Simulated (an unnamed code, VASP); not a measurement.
## GeCl (Cl-GeGe-Cl chair monolayer): VASP beside the unnamed code

Aim: how closely do two programs agree when they are given the same cell, functional and k mesh? Of the first pair: The structure shown is the start of the unnamed-code relaxation below; VASP solves that cell, so the two are compared at the walk's first step.

Program: the unnamed code. Level of theory: plane waves, with VASP 6.6.1 beside it; PBE with D3(BJ). Results are calculated unless marked as measured.

## Step 1: Set-up

The cell holds 4 atoms: 2 Cl and 2 Ge. Cell: a = 3.960 Å, b = 3.960 Å, c = 41.440 Å, α = 90.0°, β = 90.0°, γ = 120.0°. Vacuum lies along c.

## Step 2: unnamed code: relaxation, PBE with D3(BJ)

The unnamed code runs on its PAW soft_1 files.

The two programs are compared at the cell with which this relaxation starts, whose forces are those of its first step.

The input, input.yaml:

```yaml
crystal:
  lattice:
    - [3.96, 0.0, 0.0]
    - [-1.98, 3.429460599, 0.0]
    - [0.0, 0.0, 41.4399999986]
  atoms:
    - { symbol: Cl, position: [0.6666666667, 0.3333333333, 0.4367760618] }
    - { symbol: Ge, position: [0.6666666667, 0.3333333333, 0.4903474903] }
    - { symbol: Ge, position: [0.3333333333, 0.6666666667, 0.5096525097] }
    - { symbol: Cl, position: [0.3333333333, 0.6666666667, 0.5632239382] }
  periodic: [true, true, false]
kpoints:
  mp_grid: { grid: [12, 12, 1] }
hamiltonian:
  xc: pbe
  dispersion: d3bj
  pseudopotentials: { kind: paw, paw: { folder: soft_1 } }
scf:
  occupations: { method: fermi_dirac, width: 0.05 }
  convergence: { dr2_threshold: 1.0e-09 }
relax:
  f_tol: 0.004
  max_steps: 90
  cell: {}
output:
  write_potential: true
  write_density: true
  volumetric_format: npy
```

The run is started by

```bash
$ dft run input.yaml --threads 2 --pin off --max-ram 3072MiB --backend cpu --events-out ev --progress --plain --runs-dir out
```

Numbers of over 12 decimals in the logs are rounded to 6 here.

The program printed:

```text
Warning: relax.cell: scf.convergence.dr2_threshold = 1e-9 eV is looser than the 1.72222566717e-10 eV advised for a relaxation that steers and ends on the stress (1e-10 eV for each atom of the cell: 4, times the square of relax.cell.stress_2d_tol = 0.05 N/m over 15.2 Å (the atoms' height at the walk's start and 5 Å past either face), 3.281e-2 GPa, over a crystal's default 0.05). What an SCF threshold leaves in a stress goes as its square root, and in the free energy as the threshold itself, and one threshold admits the most on a small cell: [figures from the program's tests cut] Set scf.convergence.dr2_threshold to 1.72222566717e-10 eV or tighter. [rest of the remark cut]
Engine: dft, aarch64-unknown-linux-gnu
Pseudopotentials: kind: paw
Pseudopotential: Cl, paw, valence charge 7, recommended cutoff 420 eV (normal), soft_1/Cl.paw
Pseudopotential: Ge, paw, valence charge 14, recommended cutoff 420 eV (normal), soft_1/Ge.paw
Functional definition: PBE
  parameter kappa = 0.804
  parameter beta = 0.066725
  exchange = pbe_x(kappa = kappa, mu = beta*pi^2/3)
  correlation = pbe_c(beta = beta)
Crystal: 4 atoms, lattice volume = 562.783 Å³
Basis set: ecut = 420 eV, 11119 PW (Γ), exchange–correlation on 54×54×576 points (8 copies of the dense FFT grid, shifted against one another)
Bands: 26, of which v1, the nominal top of the filled ones, is band 21 counted from 1 (20 counted from 0)
Symmetry: 12 space group operations
Space group: P-3m1 (ITA 164), of the structure as read, at distance tolerance 8.3e-5 Å
k-points: 19 of 144
Non-local potential: Cl, projectors of the file, l = 0: 2, l = 1: 2, l = 2: 1
Non-local potential: Ge, projectors of the file, l = 0: 2, l = 1: 2, l = 2: 3, l = 3: 1
PAW form: soft (Blöchl's): semilocal exchange-correlation on the pseudo side does not see the compensation charge
PAW one-centre angular grid: Cl, 110 points (default); XC on 64 Gauss nodes
PAW one-centre angular grid: Ge, 590 points (default); XC on 64 Gauss nodes
Initial density: superposition of atomic densities (neutral atoms: chi_scale 0, normalization atom)
Initial wavefunctions: pseudopotential atomic-orbital guess
Functional: x = pbe(κ = 0.804, μ = 0.219515), c = pbe(β = 0.066725)
SCF iter   1: F=—  HF=-10751.927294 eV  |F-HF|=—  |Δ(HF+E_count)|=         —  Δρ=1.53e-2  dr2=1.42e0  ethr=3.10e-3  ⟨swp⟩=13.1  Hψ=3489  notcnv=0
preconditioner: auto → Resta (q_TF=auto, 1.770 Å⁻¹)  ε∞=1.5  [insulator: Δε(μ)=0.892 eV  Ē_g=10.738 eV  σ=0.050 eV  W_gap=1.00  n_scr=22 (ndim 8)  ℏωp=7.3 eV  f_vac=0.791  D(μ)=0.00/eV (n_scr^D=0)  ε∞_Penn≈1.5  vacuum switching on, ρ_ref=8.4e-3 e/Å³]
SCF iter   2: F=—  HF=-10751.677459 eV  |F-HF|=—  |Δ(HF+E_count)|=   2.50e-1  Δρ=7.87e-3  dr2=3.41e-1  ethr=3.10e-3  ⟨swp⟩=3.9  Hψ=970  notcnv=0  defer=8
SCF iter   3: F=—  HF=-10751.651248 eV  |F-HF|=—  |Δ(HF+E_count)|=   2.62e-2  Δρ=3.61e-3  dr2=9.85e-2  ethr=8.12e-4  ⟨swp⟩=4.4  Hψ=1169  notcnv=0  defer=9
SCF iter   4: F=—  HF=-10751.640877 eV  |F-HF|=—  |Δ(HF+E_count)|=   1.04e-2  Δρ=6.85e-4  dr2=1.68e-3  ethr=2.35e-4  ⟨swp⟩=4.1  Hψ=941  notcnv=0  defer=9
SCF iter   5: F=—  HF=-10751.641930 eV  |F-HF|=—  |Δ(HF+E_count)|=   1.05e-3  Δρ=1.65e-4  dr2=1.12e-4  ethr=4.01e-6  ⟨swp⟩=3.2  Hψ=1010  notcnv=0  defer=9
SCF iter   6: F=—  HF=-10751.642005 eV  |F-HF|=—  |Δ(HF+E_count)|=   7.49e-5  Δρ=5.33e-5  dr2=2.85e-5  ethr=2.67e-7  ⟨swp⟩=2.9  Hψ=990  notcnv=0  defer=9
SCF iter   7: F=—  HF=-10751.641974 eV  |F-HF|=—  |Δ(HF+E_count)|=   3.09e-5  Δρ=1.35e-5  dr2=1.53e-6  ethr=6.80e-8  ⟨swp⟩=2.9  Hψ=943  notcnv=0  defer=9
SCF iter   8: F=—  HF=-10751.642047 eV  |F-HF|=—  |Δ(HF+E_count)|=   7.26e-5  Δρ=6.99e-6  dr2=4.91e-7  ethr=3.65e-9  ⟨swp⟩=3.1  Hψ=1078  notcnv=0  defer=9
SCF iter   9: F=—  HF=-10751.642047 eV  |F-HF|=—  |Δ(HF+E_count)|=   9.59e-8  Δρ=1.64e-6  dr2=2.69e-8  ethr=1.17e-9  ⟨swp⟩=3.9  Hψ=1105  notcnv=0  defer=9
SCF iter  10: F=—  HF=-10751.642047 eV  |F-HF|=—  |Δ(HF+E_count)|=   2.27e-9  Δρ=4.46e-7  dr2=1.48e-9  ethr=6.39e-11  ⟨swp⟩=3.6  Hψ=1074  notcnv=0  defer=9
SCF iter  11: F=-10751.642047 eV  HF=-10751.642047 eV  |F-HF|=4.37e-11  |Δ(HF+E_count)|=  1.56e-10  Δρ=5.96e-8  dr2=2.09e-11  ethr=2.38e-12  ⟨swp⟩=10.7  Hψ=3482  notcnv=0
SCF 1 converged in 11 iterations: F = -10751.642047 eV  dr2 = 2.09e-11
  greatest PAW one-centre occupation: 0.998 electrons in one spin orbital (limit 2), on the Ge atom at site 2 (counted from 0), in its partial waves of l = 2
[...]
SCF iter   5: F=—  HF=-10751.789828 eV  |F-HF|=—  |Δ(HF+E_count)|=   7.24e-5  Δρ=6.52e-7  dr2=1.82e-9  ethr=8.25e-11  ⟨swp⟩=3.2  Hψ=1043  notcnv=0
SCF iter   6: F=-10751.789828 eV  HF=-10751.789828 eV  |F-HF|=5.38e-10  |Δ(HF+E_count)|=   3.85e-9  Δρ=2.58e-7  dr2=2.28e-10  ethr=2.38e-12  ⟨swp⟩=11.4  Hψ=3737  notcnv=0
SCF 5 converged in 6 iterations: F = -10751.789828 eV  dr2 = 2.28e-10
relax step   5: F+E_penalty+E_count = -10751.78982845 eV  Δ(F+E_penalty+E_count) = -1.389e-4 eV  max|allowed force component| = 3.378e-4 eV/Å  Δτ_max = 0.0030 Å  P = +0.006 N/m  Ω = 617.492 Å³  energy of the carried Pulay correction = -1.188e-3 eV  fix = [c, alpha, beta]  reactions: c +0.000 N/m  (6 SCF iters, accepted)
Basis set: ecut = 420 eV, 11893 PW (Γ), exchange–correlation on 60×60×576 points (8 copies of the dense FFT grid, shifted against one another)
Initial wavefunctions: pseudopotential atomic-orbital guess (no wavefunctions were taken with the density)
iter 1 solved again at ethr=2.18e-6 eV; its pass at ethr=3.10e-3 eV (dr2=9.14e-4 eV) is discarded
SCF iter   1: F=—  HF=-10751.789838 eV  |F-HF|=—  |Δ(HF+E_count)|=         —  Δρ=8.28e-5  dr2=1.78e-6  ethr=2.18e-6  ⟨swp⟩=4.5  Hψ=5094  notcnv=0
eigensolver tolerance schedule: the retry pair's looser diagonalisation over-reported the residual by 511.37 of it (diagonalisation noise at 0.56 of the residual, at the tolerance the schedule requests for it); recorded, not acted on — ethr = c·dr2/N_el stays at c = 1.0e-1
preconditioner: auto → LDOS  [insulator: Δε(μ)=0.164 eV  Ē_g=10.256 eV  σ=0.050 eV  W_gap=0.64  n_scr=22 (ndim 8)  ℏωp=7.0 eV  f_vac=0.800  D(μ)=0.12/eV (n_scr^D=2)  ε∞_Penn≈1.5  β→1.0]
SCF iter   2: F=—  HF=-10751.791587 eV  |F-HF|=—  |Δ(HF+E_count)|=   1.75e-3  Δρ=8.97e-6  dr2=4.21e-7  ethr=4.25e-9  ⟨swp⟩=4.4  Hψ=1438  notcnv=0
SCF iter   3: F=—  HF=-10751.791580 eV  |F-HF|=—  |Δ(HF+E_count)|=   6.78e-6  Δρ=5.26e-6  dr2=3.67e-7  ethr=1.00e-9  ⟨swp⟩=3.1  Hψ=978  notcnv=0
SCF iter   4: F=—  HF=-10751.791586 eV  |F-HF|=—  |Δ(HF+E_count)|=   5.47e-6  Δρ=1.50e-6  dr2=7.08e-9  ethr=8.74e-10  ⟨swp⟩=2.5  Hψ=913  notcnv=0
SCF iter   5: F=—  HF=-10751.791586 eV  |F-HF|=—  |Δ(HF+E_count)|=   9.24e-7  Δρ=4.26e-7  dr2=2.42e-9  ethr=1.69e-11  ⟨swp⟩=3.2  Hψ=1080  notcnv=0
SCF iter   6: F=-10751.791587 eV  HF=-10751.791586 eV  |F-HF|=2.23e-8  |Δ(HF+E_count)|=   3.16e-8  Δρ=7.94e-8  dr2=5.52e-11  ethr=2.38e-12  ⟨swp⟩=16.5  Hψ=4075  notcnv=0
SCF 6 converged in 6 iterations: F = -10751.791587 eV  dr2 = 5.52e-11
relax step   6: F+E_penalty+E_count = -10751.79158652 eV  Δ(F+E_penalty+E_count) = -1.758e-3 eV  max|allowed force component| = 1.662e-3 eV/Å  Δτ_max = 0.0000 Å  P = +0.021 N/m  Ω = 617.492 Å³  fix = [c, alpha, beta]  reactions: c +0.000 N/m  stress off target by 2.11e-2 N/m on what of the cell is left free  SCF on the basis re-selected at this cell (its energy is not comparable with the rows above)  (6 SCF iters)
basis re-selected at this cell: Δ(F+E_penalty+E_count) = -1.758e-3 eV, ΔP = +0.015 N/m vs the last step (what re-selecting the basis moved, of the pressure what is left beyond the Pulay correction that the steps carried, after the strain that the cell walked since its last selection, with what the two solves' SCF thresholds leave and, on support functions, any second-order correction that the steps lacked; it is no measure of the basis error at this ecutwfc). The dense FFT grid was sized anew with the basis: this SCF ran on 30×30×288 points, the steps before it on 27×27×288, so part of this shift can come from that change (see relax.cell in the input reference). [rest of the remark cut]
WARN: The output density's exchange-correlation potential varies sharply where the density is thin. Do not read a vacuum level from v_tot or v_xc, or from such a field of the output density. On a cell that repeats whose density bears no net charge and no dipole along the vacuum's axis use v_es (v_loc + v_h of the components); under efield.dipole_correction with no amplitude use v_es + v_field, which holds any externa [...]
SCF converged after 6 iterations
Free energy (F): -10751.791587 eV
Harris-Foulkes:  -10751.791586 eV  (|F-HF|=2.23e-8)
Internal energy: -10751.790450 eV  (E = F + TS)
E sigma→0 (E₀):  -10751.791018 eV
Entropy (-TS):   -0.001136 eV (-0.284 meV/atom)
Fermi energy:    -6.059521 eV
--- Per-component energies (eV) ---
  E_band       = -880.763610
  E_kinetic    = 488.402069
  E_local      = -97565.679033  (includes V_loc(G=0)·N_el)
  E_nonlocal   = 498.026851
  E_hartree    = 48323.762007
  E_xc         = -356.590661
  E_vxc        = -360.806300  (∫ρ·V_xc dr)
  E_paw        = -5344.671184  (= ΣΔE_a)
  E_vpaw       = -588.232632  (= ΣTr[D̂ρ^β])
  E_aug_tail   = 0.000237  (compensation charges beyond the density's cutoff)
  E_ewald      = 43205.565178
  E_disp       = -0.605914  (pairwise vdW)
  E_smearing   = -0.001136  (= −TS)
  E_closure    = 0.000000  (closes the sum)
  Σ components = -10751.791587   (vs F -10751.791587, Δ=0.00e0)
--- Forces (eV/Å), atoms counted from 1 ---
  atom   1  Cl    -0.00000000    -0.00000000     0.00166202
  atom   2  Ge     0.00000000    -0.00000000    -0.00071608
  atom   3  Ge    -0.00000000     0.00000000     0.00071608
  atom   4  Cl     0.00000000     0.00000000    -0.00166202
  max |Σ_I F_I| component: 5.78e-19 eV/Å
--- 2D stress c σ (N/m, compression-positive) ---
        0.021133       0.000000       0.000000
       -0.000000       0.021133      -0.000000
        0.000000      -0.000000       0.000000
  P = ½ c Tr σ = 0.0211 N/m
--- Band table (eV; the first three rows and the last of 19) ---
  k-point 0: bands = [... 17 lower, -8.3269, -8.3269, -6.1733, -6.1733, -6.0089, -4.1211, -2.4022, -2.4022, ... 1 higher]
  k-point 1: bands = [... 17 lower, -8.3794, -8.3365, -7.0254, -6.2759, -5.0644, -4.0539, -2.4492, -2.1512, ... 1 higher]
  k-point 2: bands = [... 17 lower, -8.5143, -8.3653, -7.6816, -6.5056, -4.3935, -3.8763, -2.1984, -1.5003, ... 1 higher]
  k-point 18: bands = [... 17 lower, -8.9478, -8.5866, -8.5866, -7.8757, -2.4418, -2.4418, -0.5477, -0.4787, ... 1 higher]
  the weakly bound empty levels are not read free of the cell's end (no_gap_told)
--- Relaxed structure (5 steps of the walk, 5 accepted, 1 SCFs on fresh bases) ---
  F+E_penalty+E_count = -10751.79158652 eV   max|allowed force component| = 1.662e-3 eV/Å   (the final SCF, on the basis selected at the relaxed cell)
  cell:  # Å, volume = 617.4923 Å³
    - [4.148018, 0, 0]
    - [-2.074009, 3.592289, 0]
    - [0, 0, 41.4399999986]
  atoms:
    - { symbol: Cl, position: [0.666667, 0.333333, 0.439054] }
    - { symbol: Ge, position: [0.666667, 0.333333, 0.491645] }
    - { symbol: Ge, position: [0.333333, 0.666667, 0.508355] }
    - { symbol: Cl, position: [0.333333, 0.666667, 0.560946] }
```

Wall time 45 s (2 threads of Arm Neoverse V2, shared host); peak memory 0.82 GiB.

## Step 3: VASP: single point, PBE with D3(BJ), start cell, pair 1

The same cell, functional, mesh and smearing now go to VASP, with its own data sets.

Lines of VASP's logs that name or quote its potential files are left out.

The input, INCAR:

```
SYSTEM = GeCl
PREC = Accurate
ENCUT = 410
EDIFF = 1E-06
NELM = 120
ISMEAR = -1
SIGMA = 0.05
LREAL = .FALSE.
ALGO = Normal
GGA = PE
IVDW = 12
NBANDS = 27
LORBIT = 11
LWAVE = .FALSE.
LCHARG = .FALSE.
ISIF = 2
LDIPOL = .TRUE.
IDIPOL = 3
DIPOL = 0.5 0.5 0.5
LVHAR = .TRUE.
LASPH = .TRUE.
GGA_COMPAT = .FALSE.
EFERMI = MIDGAP
NELMDL = -8
```

The input, POSCAR:

```
GeCl
1.0
    3.9600000000      0.0000000000      0.0000000000
   -1.9800000000      3.4294610000      0.0000000000
    0.0000000000      0.0000000000     41.4400000000
Cl Ge
2 2
Direct
    0.6666667153      0.3333334305      0.4367760618
    0.3333332847      0.6666665695      0.5632239382
    0.6666667153      0.3333334305      0.4903474903
    0.3333332847      0.6666665695      0.5096525097
```

The input, KPOINTS:

```
Automatic mesh
0
Gamma
12 12 1
0 0 0
```

The projector-augmented-wave data sets are Cl and Ge_d (PBE family, release 64).

The run is started by

```bash
$ mpirun -np 1 vasp_std
```

The program printed:

```text
[banner, memory and clock lines left out]
running    1 mpi-ranks, on    1 nodes
 distrk:  each k-point on    1 cores,    1 groups
 distr:  one band on    1 cores,    1 groups

 POSCAR found type information on POSCAR ClGe
 POSCAR found :  2 types and       4 ions
 LDA part: xc-table for (Slater+PW92), standard interpolation
 POSCAR, INCAR and KPOINTS ok, starting setup
 FFT: planning ... GRIDC
 FFT: planning ... GRID_SOFT
 FFT: planning ... GRID
 WAVECAR not read
 entering main loop
       N       E                     dE             d eps       ncg     rms          rms(c)
DAV:   1     0.313599648249E+03    0.31360E+03   -0.16966E+04  1194   0.123E+03
DAV:   2     0.408249468035E+02   -0.27277E+03   -0.26698E+03  1474   0.260E+02
DAV:   3    -0.126410854085E+02   -0.53466E+02   -0.52780E+02  1281   0.130E+02
DAV:   4    -0.149699247393E+02   -0.23288E+01   -0.23215E+01  1395   0.361E+01
DAV:   5    -0.150352927578E+02   -0.65368E-01   -0.65354E-01  1526   0.623E+00
DAV:   6    -0.150365997826E+02   -0.13070E-02   -0.13069E-02  1571   0.765E-01
DAV:   7    -0.150366367581E+02   -0.36976E-04   -0.36975E-04  1614   0.115E-01
DAV:   8    -0.150366389435E+02   -0.21853E-05   -0.21848E-05  1590   0.251E-02    0.741E+00
DAV:   9    -0.147442742457E+02    0.29236E+00   -0.41388E-01  1420   0.561E+00    0.497E+00
DAV:  10    -0.147139631712E+02    0.30311E-01   -0.36829E-01  1500   0.397E+00    0.807E-01
DAV:  11    -0.147059055025E+02    0.80577E-02   -0.70219E-02  1424   0.243E+00    0.251E-01
DAV:  12    -0.147065344771E+02   -0.62897E-03   -0.67368E-03  1305   0.525E-01    0.114E-01
DAV:  13    -0.147067377478E+02   -0.20327E-03   -0.61916E-04  1464   0.142E-01    0.586E-02
DAV:  14    -0.147069974382E+02   -0.25969E-03   -0.11753E-04  1148   0.662E-02    0.272E-02
DAV:  15    -0.147071542790E+02   -0.15684E-03   -0.75788E-05  1231   0.528E-02    0.106E-02
DAV:  16    -0.147072175342E+02   -0.63255E-04   -0.89414E-06  1136   0.221E-02    0.431E-03
DAV:  17    -0.147073067703E+02   -0.89236E-04   -0.28616E-06  1075   0.928E-03    0.236E-03
DAV:  18    -0.147073720030E+02   -0.65233E-04   -0.98643E-07  1034   0.459E-03    0.171E-03
DAV:  19    -0.147074604364E+02   -0.88433E-04   -0.34482E-06  1011   0.529E-03    0.160E-03
DAV:  20    -0.147074756463E+02   -0.15210E-04   -0.59938E-07  1042   0.305E-03    0.657E-04
DAV:  21    -0.147074837467E+02   -0.81005E-05   -0.11927E-07   898   0.172E-03    0.381E-04
DAV:  22    -0.147074869571E+02   -0.32103E-05   -0.45128E-08   884   0.110E-03    0.228E-04
DAV:  23    -0.147074913171E+02   -0.43601E-05   -0.13680E-07   928   0.129E-03    0.284E-04
DAV:  24    -0.147074921495E+02   -0.83241E-06   -0.17891E-08   861   0.786E-04
   1 F= -.15370950E+02 E0= -.15370949E+02  d E =-.161022E-05
```

(Part 1 of 2 ends here.)

[Lines on the potential files, build, host, timing and source positions are cut from VASP's logs without a mark.]

[Logs are printed without paths, hosts, clocks, repeated set-up lines and the standing remarks that a program may print on its own settings, such as how far it seeks lower states.]

[Hosts, paths, dates, database ids (printed as entryN), source tags and the programs' standing remarks are cut or masked in the printed files.]

[VASP runs that did not converge can be left out without a line of their own.]
